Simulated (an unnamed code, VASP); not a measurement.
# Cross-check of Si26PtC27 (Pt_Si) between VASP and the unnamed code, part 2 of 2

Wanted: the spread between two codes on one cell, functional and k mesh. Of the first pair: The structure shown is the start of the unnamed-code relaxation below; VASP solves that cell, so the two are compared at the walk's first step.

VASP 6.6.1 and the unnamed code.

So far. Step 4 (Side by side): The forces differ by 36 meV/Å r.m.s., which is 3.5 % of the r.m.s. force of 1.010 eV/Å (both taken over all components). Moments aren't recorded for both runs of this pair, so they may hold unlike magnetic states. Step 5 (unnamed code: relaxation, r2SCAN): This is the run of step 2 again, met here at its other cell.

## 6. VASP: single point, r2SCAN, relaxed atoms in a fixed cell, pair 2

Level of this step: r2SCAN, spin-polarised from a ferromagnetic start; plane waves and PAW (Si, C, Pt) (VASP).

The same cell, functional and mesh now go to VASP, with its own data sets.

INCAR reads:

```
SYSTEM = Si26PtC27
PREC = Accurate
ENCUT = 580
EDIFF = 1E-06
NELM = 200
ISMEAR = 0
SIGMA = 0.01
LREAL = Auto
ALGO = Normal
METAGGA = R2SCAN
LASPH = .TRUE.
NBANDS = 148
ISPIN = 2
MAGMOM = 0 0 0 0 0 0 0 0 0.01 -0 0 0 0 0 0.01 0 0.01 0 0 -0 0 0 0 -0 0 0 0 0 0 0 0 0 0 0 0.08 0.02 0 0.04 0 0 0.08 0.04 0.11 0.17 0 0 0 0 0 0 0.02 0 0.04 0.36
LMAXMIX = 4
LORBIT = 11
LWAVE = .FALSE.
LCHARG = .FALSE.
ISIF = 2
ISYM = 0
NUPDOWN = 2
GGA_COMPAT = .FALSE.
LMIXTAU = .TRUE.
```

POSCAR reads:

```
Si26PtC27
1.0
    0.0000000000      6.5348887300      6.5348887300
    6.5348887300      0.0000000000      6.5348887300
    6.5348887300      6.5348887300      0.0000000000
Si C Pt
26 27 1
Direct
    0.9993157129      0.0002083722      0.9999086709
    0.9992546461      0.0000930333      0.3333358407
    0.9983675959      0.0026298643      0.6659838305
    0.9989764869      0.3335325512      0.0000074753
    0.9989251942      0.3334665480      0.3336566901
    0.9988529112      0.3334218578      0.6667165925
    0.9981807273      0.6658919520      0.0030103528
    0.9993005924      0.6671830865      0.3330421246
    0.9981919147      0.6656759476      0.6657202373
    0.3325827324      0.0002044912      0.9998386710
    0.3322658964      0.0029849175      0.3320292136
    0.3326747028      0.0026911890      0.6660349524
    0.3313329502      0.3327443175      0.0029984977
    0.3326288272      0.3338555481      0.3330290531
    0.3311161190      0.3327460901      0.6657090020
    0.3324767780      0.6670453070      0.0015287366
    0.3319070992      0.6664542010      0.3322394858
    0.6658474085      0.0003935056      0.0002973934
    0.6659360899      0.0004881061      0.3331934447
    0.6656395286      0.0001961436      0.6665096383
    0.6656503455      0.3338769909      0.9999029902
    0.6655463614      0.3338042294      0.3333302137
    0.6680721228      0.3329319750      0.6659711425
    0.6656520042      0.6671388864      0.9998414801
    0.6684435356      0.6668126892      0.3320257337
    0.6681208333      0.6672407037      0.6660308432
    0.0826411229      0.0835967576      0.0833261245
    0.0825500483      0.0837007342      0.4166344547
    0.0827253525      0.0836586399      0.7498887313
    0.0819961724      0.4165529672      0.0841062941
    0.0824382699      0.4169939844      0.4166202629
    0.0818507220      0.4164113079      0.7501853124
    0.0826625747      0.7503378626      0.0834069911
    0.0824075390      0.7503392377      0.4163455473
    0.0621755477      0.7551110283      0.7571743102
    0.4161960912      0.0836018436      0.0830246112
    0.4160192490      0.0842755635      0.4163663518
    0.4158802437      0.0840993956      0.7499242590
    0.4157797566      0.4172294956      0.0833904491
    0.4157872182      0.4169557368      0.4163355603
    0.4205493962      0.3967572985      0.7571387801
    0.4158704227      0.7504262863      0.0834331618
    0.4226895230      0.7572099540      0.3955004665
    0.4238006839      0.7583750869      0.7570179735
    0.7492887552      0.0838484302      0.0831492916
    0.7492407418      0.0837924760      0.4166830909
    0.7487904768      0.0833529137      0.7504090515
    0.7490408487      0.4171981137      0.0833229799
    0.7491613506      0.4170959203      0.4166236847
    0.7490888109      0.4172919684      0.7498848039
    0.7490475344      0.7507493609      0.0830304722
    0.7497227222      0.7505761295      0.4163632994
    0.7495376416      0.7504383502      0.7499252300
    0.3324112840      0.6669789720      0.6668868167
```

KPOINTS reads:

```
Points of the shifted mesh
8
Reciprocal
 0.2500000000  0.2500000000  0.2500000000 1
 0.2500000000  0.2500000000  0.7500000000 1
 0.2500000000  0.7500000000  0.2500000000 1
 0.2500000000  0.7500000000  0.7500000000 1
 0.7500000000  0.2500000000  0.2500000000 1
 0.7500000000  0.2500000000  0.7500000000 1
 0.7500000000  0.7500000000  0.2500000000 1
 0.7500000000  0.7500000000  0.7500000000 1
```

The projector-augmented-wave data sets are Si, C and Pt (PBE family, release 64).

The run is started by

```console
$ export OMP_NUM_THREADS=3
$ mpirun -np 1 vasp_std
```

The program printed:

```text
[banner, memory and clock lines left out]
running    1 mpi-ranks, on    1 nodes
[...]
Offloading initialized ...    1 GPUs detected
[...]
[... a notice as in an earlier step ...]

 LDA part: xc-table for (None), standard interpolation
 POSCAR, INCAR and KPOINTS ok, starting setup
[...]
entering main loop
       N       E                     dE             d eps       ncg     rms          rms(c)
DAV:   1     0.626840207779E+03    0.62684E+03   -0.11263E+05  4736   0.153E+03
DAV:   2    -0.560084739588E+03   -0.11869E+04   -0.11218E+04  5792   0.261E+02
DAV:   3    -0.644024839178E+03   -0.83940E+02   -0.82812E+02  5728   0.650E+01
DAV:   4    -0.645980316556E+03   -0.19555E+01   -0.19465E+01  5752   0.107E+01
[...]
DAV:  15    -0.559391870733E+03   -0.10915E-04   -0.10744E-04  5656   0.269E-02    0.178E-02
DAV:  16    -0.559391873995E+03   -0.32617E-05   -0.68287E-06  5240   0.793E-03    0.768E-03
DAV:  17    -0.559391874666E+03   -0.67130E-06   -0.10374E-06  3096   0.317E-03
   1 F= -.55939187E+03 E0= -.55939181E+03  d E =-.119765E-03  mag=     2.0000
```

From OUTCAR (step 6):

```text
  FREE ENERGIE OF THE ION-ELECTRON SYSTEM (eV)
  ---------------------------------------------------
  free  energy   TOTEN  =      -559.3918746659 eV

  energy  without entropy=     -559.3917549006  energy(sigma->0) =     -559.39181478

 magnetization (x)
# of ion       s       p       d       tot
------------------------------------------
    1       -0.000  -0.000   0.000  -0.000
    2        0.000   0.000   0.000   0.000
    3        0.001   0.001   0.000   0.003
    4        0.000   0.000   0.000   0.000
    5       -0.000  -0.000   0.000  -0.000
    6       -0.000  -0.000   0.000  -0.000
    7        0.001   0.001   0.000   0.002
    8       -0.000  -0.000   0.000  -0.000
    9        0.001   0.002   0.000   0.003
   10       -0.000  -0.001   0.000  -0.001
   11        0.001   0.001   0.000   0.002
   12       -0.001  -0.000   0.000  -0.001
   13        0.002   0.002   0.000   0.004
[...]
--------------------------------------------------
tot          0.086   0.721   0.415   1.222
```

The run ends at a pressure of 2.50 GPa, with forces up to 0.20 eV/Å.

## 7. Comparison

What differs besides the data sets and the points named for the pairs above, as far as they apply: the data sets hold 230 valence electrons in the unnamed code (on its PAW soft_1 files) and 222 in VASP; site moments are counted in spheres of each program's own size. Total energies have different zeros and are not compared.

The two programs side by side:

```
                             quantity  unnamed  VASP  difference
total moment, fixed by the input (μB)    2.00  2.00        0.00
                  moment on Pt54 (μB)    0.36  0.63       -0.27
                   moment on C44 (μB)    0.17  0.16       +0.01
                   moment on C35 (μB)    0.08  0.09       -0.01
                   moment on C43 (μB)    0.11  0.09       +0.02
                   moment on C41 (μB)    0.08  0.06       +0.02
```

Forces on 7 of the 54 atoms, those with the largest forces and the largest differences (eV/Å; atoms numbered as in POSCAR):

```csv
atom,"unnamed code x, y, z","VASP x, y, z"
Si3,"0.000, 0.000, 0.000","-0.023, 0.059, -0.078"
Si7,"0.000, 0.000, 0.000","0.035, -0.101, -0.006"
Si13,"-0.001, 0.000, 0.000","0.097, 0.010, -0.035"
C35,"0.000, 0.000, -0.001","0.152, -0.114, -0.002"
C41,"0.000, 0.000, -0.001","-0.148, -0.014, 0.132"
C43,"-0.001, -0.001, 0.001","-0.105, 0.065, -0.001"
Pt54,"0.002, 0.002, 0.001","-0.071, 0.074, 0.012"
```

The forces differ by 33 meV/Å r.m.s., where the r.m.s. force is 0.000 eV/Å in the unnamed code and 0.033 eV/Å in VASP: the atoms lie near their places of rest in the unnamed code, so a percentage would say little (all taken over all components).

## 8. What came out

```
r.m.s. force difference (single point, r2SCAN, start cell, pair 1)                    : 3.5 % of the r.m.s. force
r.m.s. force difference (single point, r2SCAN, relaxed atoms in a fixed cell, pair 2) : 33 meV/Å
```

The r.m.s. force difference is 33 meV/Å (single point, r2SCAN, relaxed atoms in a fixed cell, pair 2), beyond the 12 meV/Å picked in this series as the mark of a large difference. The data sets hold unlike numbers of valence electrons (230 in the unnamed code and 222 in VASP), so part of the differences may come from the potentials. What causes the difference of the single point, r2SCAN, start cell, pair 1 pair stays open here. What causes the difference of the single point, r2SCAN, relaxed atoms in a fixed cell, pair 2 pair stays open here. How closely two codes agree says nothing of how well the functional describes the real material.

[Lines on the potential files, build, host, timing and source positions are cut from VASP's logs without a mark.]

[Logs are printed without paths, hosts, clocks, repeated set-up lines and the standing remarks that a program may print on its own settings, such as how far it seeks lower states.]

[Hosts, paths, dates, database ids (printed as entryN), source tags and the programs' standing remarks are cut or masked in the printed files.]

[VASP runs that did not converge can be left out without a line of their own.]
